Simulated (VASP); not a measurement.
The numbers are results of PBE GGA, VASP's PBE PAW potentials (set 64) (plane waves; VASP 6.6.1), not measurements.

The input files of a VASP run:

**POSCAR**
```
ZnCu2GeS4
5.1758630
 -0.4992180048   0.4992180048   1.0000000000
  0.4992180048  -0.4992180048   1.0000000000
  0.4992180048   0.4992180048  -1.0000000000
Cu Zn Ge S
2 1 1 4
direct
  0.0000000000   0.0000000000   0.0000000000
  0.7500000000   0.2500000000   0.5000000000
  0.2500000000   0.7500000000   0.5000000000
  0.5000000000   0.5000000000   0.0000000000
  0.6290000000   0.6280000000   0.5130000000
  0.1150000000   0.1160000000   0.4870000000
  0.3720000000   0.8850000000   0.0010000000
  0.8840000000   0.3710000000   0.9990000000
```

**KPOINTS**
```
Automatic mesh
0
G
 1 1 1
```

INCAR:
```
ALGO = Normal
EDIFF = 1E-6
ENCUT = 300
GGA = PE
ISIF = 2
ISMEAR = -1
LASPH = .True.
LCHARG = .False.
LMAXMIX = 4
LREAL = .False.
LWAVE = .False.
NELM = 100
PREC = Accurate
SIGMA = 0.05
SYSTEM = ZnCu2GeS4
```

POTCAR, in this order: Cu Zn Ge_d S (PBE.64 set). Program: vasp_std.

Output of the run:

OUTCAR:
```
 ion  position               nearest neighbor table
   1  0.000  0.000  0.000-   5 2.22   6 2.22   7 2.22   8 2.22
   2  0.750  0.250  0.500-   5 2.22   6 2.22   7 2.22   8 2.22
   3  0.250  0.750  0.500-   7 2.22   6 2.22   8 2.22   5 2.22
   4  0.500  0.500  0.000-   5 2.30   7 2.30   8 2.30   6 2.30
   5  0.629  0.628  0.513-   2 2.22   1 2.22   3 2.22   4 2.30
   6  0.115  0.116  0.487-   2 2.22   1 2.22   3 2.22   4 2.30
   7  0.372  0.885  0.001-   2 2.22   1 2.22   3 2.22   4 2.30
   8  0.884  0.371  0.999-   2 2.22   1 2.22   3 2.22   4 2.30
  LATTYP: Found a body centered tetragonal cell.
 ALAT       =     5.1677680000
 C/A-ratio  =     2.0031328806
 Subroutine PRICEL returns:
 Original cell was already a primitive cell.
 Subroutine GETGRP returns: Found  4 space group operations
The static configuration has the point symmetry S_4 .
The dynamic configuration has the point symmetry S_4 .
 Subroutine INISYM returns: Found  4 space group operations
 Subroutine IBZKPT returns following result:
 Found      1 irreducible k-points:

 Following reciprocal coordinates:
            Coordinates               Weight
  0.000000  0.000000  0.000000      1.000000
   k-points           NKPTS =      1   k-points in BZ     NKDIM =      1   number of bands    NBANDS=     43
   number of dos      NEDOS =    301   number of ions     NIONS =      8
   total plane-waves  NPLWV =  46656
   dimension x,y,z NGX =    36 NGY =   36 NGZ =   36
   dimension x,y,z NGXF=    72 NGYF=   72 NGZF=   72
   ions per type =               2   1   1   4
   PREC   = accura    normal or accurate (medium, high low for compatibility)
   ISTART =      0    job   : 0-new  1-cont  2-samecut
   ICHARG =      2    charge: 1-file 2-atom 10-const
   ISPIN  =      1    spin polarized calculation?
   LNONCOLLINEAR =      F non collinear calculations
   LSORBIT =      F    spin-orbit coupling
   INIWAV =      1    electr: 0-lowe 1-rand  2-diag
   ENCUT  =  300.0 eV  22.05 Ry    4.70 a.u.   8.95  8.95  8.95*2*pi/ulx,y,z
   NELM   =    100;   NELMIN=  2; NELMDL= -5     # of ELM steps
   EDIFF  = 0.1E-05   stopping-criterion for ELM
...
```

### OSZICAR
```
       N       E                     dE             d eps       ncg     rms          rms(c)
DAV:   1     0.594634500528E+03    0.59463E+03   -0.23965E+04   105   0.203E+03
DAV:   2     0.726866038783E+02   -0.52195E+03   -0.50831E+03    86   0.568E+02
DAV:   3    -0.262665182769E+02   -0.98953E+02   -0.96690E+02    97   0.185E+02
DAV:   4    -0.339585610890E+02   -0.76920E+01   -0.75841E+01   108   0.564E+01
DAV:   5    -0.344267074273E+02   -0.46815E+00   -0.46699E+00   132   0.139E+01    0.340E+01
DAV:   6    -0.404387163740E+02   -0.60120E+01   -0.15749E+02   113   0.181E+02    0.184E+01
DAV:   7    -0.307578373768E+02    0.96809E+01   -0.32902E+01   116   0.119E+02    0.970E+00
DAV:   8    -0.305624440083E+02    0.19539E+00   -0.10646E+01   132   0.585E+01    0.630E+00
DAV:   9    -0.307624894948E+02   -0.20005E+00   -0.51016E+00   116   0.419E+01    0.399E+00
DAV:  10    -0.305388497905E+02    0.22364E+00   -0.75178E-01   116   0.230E+01    0.241E+00
DAV:  11    -0.304683128722E+02    0.70537E-01   -0.47431E-01   132   0.127E+01    0.878E-01
DAV:  12    -0.304782156677E+02   -0.99028E-02   -0.92007E-02   108   0.194E+00    0.388E-01
DAV:  13    -0.304775753917E+02    0.64028E-03   -0.41364E-03   140   0.105E+00    0.269E-01
DAV:  14    -0.304768311321E+02    0.74426E-03   -0.38625E-03   132   0.118E+00    0.129E-01
DAV:  15    -0.304769068613E+02   -0.75729E-04   -0.68956E-04   124   0.201E-01    0.464E-02
DAV:  16    -0.304769143192E+02   -0.74580E-05   -0.51002E-05   132   0.141E-01    0.208E-02
DAV:  17    -0.304769165768E+02   -0.22575E-05   -0.24720E-05   132   0.102E-01    0.889E-03
DAV:  18    -0.304769161887E+02    0.38807E-06   -0.45539E-06    92   0.329E-02
   1 F= -.30476916E+02 E0= -.30472918E+02  d E =-.799633E-02
```

### OUTCAR
```
------------------------ aborting loop because EDIFF is reached ----------------------------------------
  FORCE on cell =-STRESS in cart. coord.  units (eV):
  Direction    XX          YY          ZZ          XY          YZ          ZX
  --------------------------------------------------------------------------------------
  Total       13.2634047     13.2634047     -1.7925198     -0.0000003     -0.0000000      0.0000000
  in kB      153.7364381    153.7364381    -20.7771389     -0.0000031     -0.0000000      0.0000000
  external PRESSURE =      95.5652458 kB  Pullay stress =       0.0000000 kB
  volume of cell :      138.23
      direct lattice vectors                 reciprocal lattice vectors
    -2.583884000  2.583884000  5.175863000     0.000000000  0.193507139  0.096602248
     2.583884000 -2.583884000  5.175863000     0.193507139  0.000000000  0.096602248
     2.583884000  2.583884000 -5.175863000     0.193507139  0.193507139  0.000000000
  FREE ENERGIE OF THE ION-ELECTRON SYSTEM (eV)
  ---------------------------------------------------
  free  energy   TOTEN  =       -30.4769161887 eV

  energy  without entropy=      -30.4689198621  energy(sigma->0) =      -30.47291803
```
(Selected blocks of OUTCAR.)

At this cut-off the stress carries a Pulay error, which pulls relaxed volumes low.

The structure was generated: ZnCu2GeS4 was put into an ordered model structure, which need not be its known phase. The cell was not relaxed at this level. The k-mesh is coarse (spacing up to 1.72 per Å, 2π included), so the numbers may not be converged in it. The run is one of a series of settings (KPOINTS 1×1×1 Γ-centred mesh against the base run), some of them coarse on purpose.
